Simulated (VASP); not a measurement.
Consider the following.

```
Cu2Se
1.0
    0.00000     2.82680     2.82680
    2.82680     0.00000     2.82680
    2.82680     2.82680     0.00000
Cu Se
2 1
Direct
  0.75000   0.75000   0.75000
  0.25000   0.25000   0.25000
  0.00000   0.00000   0.00000
```

These are LDA (Ceperley-Alder, Perdew-Zunger), VASP's LDA PAW potentials (set 64) (plane waves; VASP) values and carry that method's errors. Settings: 530 eV cut-off, 9×9×9 Γ-centred mesh, first-order Methfessel-Paxton smearing of 0.10 eV, potentials Cu Se.

Finite-difference elastic constants of metals are sensitive to mesh and smearing; shear constants can be off by tens of GPa.

Question: Give the elastic stiffness tensor with the ions relaxed (GPa, in the frame of the cell).

Answer: 
```
     xx   yy   zz    yz    xz    xy
--  ---  ---  ---  ----  ----  ----
xx  116  113  113   0.0   0.0   0.0
yy  113  116  113   0.0   0.0   0.0
zz  113  113  116   0.0   0.0   0.0
yz  0.0  0.0  0.0  12.9   0.0   0.0
xz  0.0  0.0  0.0   0.0  12.9   0.0
xy  0.0  0.0  0.0   0.0   0.0  12.9
```

Question: Predict the Hill bulk modulus, Hill shear modulus, Young's modulus, Poisson's ratio.

Answer: 
- Hill bulk modulus: 114 GPa
- Hill shear modulus: 5.8 GPa
- Young's modulus: 172 kbar
- Poisson's ratio: 0.475

The structure comes from a computed database's Cu2Se entry (Fm-3m); how it stands against other phases isn't given here. It was relaxed first, which changed the volume by -7 %.
